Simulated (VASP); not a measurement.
Here is the system:

```xyz
12
Lattice="7.4946 0.0000 0.0000 0.0000 4.6093 0.0000 0.0000 0.0000 27.1710" Properties=species:S:1:pos:R:3 pbc="T T T"
Mg     0.3830     0.0000    17.5450
Mg     3.5897     2.3047    17.0473
Mg     7.3732     2.3047    14.1638
Mg     3.6259     0.0000    13.0073
Mg     7.3370     0.0000    10.1238
Mg     4.1303     2.3047     9.6260
Te     2.9047     0.0000    18.4654
Te     6.4858     2.3047    16.8612
Te     2.7068     2.3047    14.3214
Te     6.4541     0.0000    12.8497
Te     2.7385     0.0000    10.3098
Te     6.6520     2.3047     8.7057
```

Computed with PBE GGA, VASP's PBE PAW potentials (set 64) (plane waves; VASP 6.6.1). Numerical set-up: PREC = Normal, 400 eV cut-off, 3×5×1 Γ-centred mesh, Gaussian smearing of 0.050 eV, potentials Mg Te.

Unless said otherwise, spin-orbit coupling is left out, though it shifts the bands of the heavy elements here.

**Question.** Estimate the energy per atom (σ→0), band gap (on the k-mesh) with the smallest direct gap where there is one.

**Answer.** 
```json
{
 "band gap (on the k-mesh)": "2.42 eV",
 "smallest direct gap (on the k-mesh)": "2.42 eV",
 "energy per atom (σ→0)": "-3.100 eV/atom"
}
```

Total energies compare only between runs with the same potentials, cut-off and functional.

The cell is a thin slab with vacuum, built from MgTe (wurtzite): (100) face.
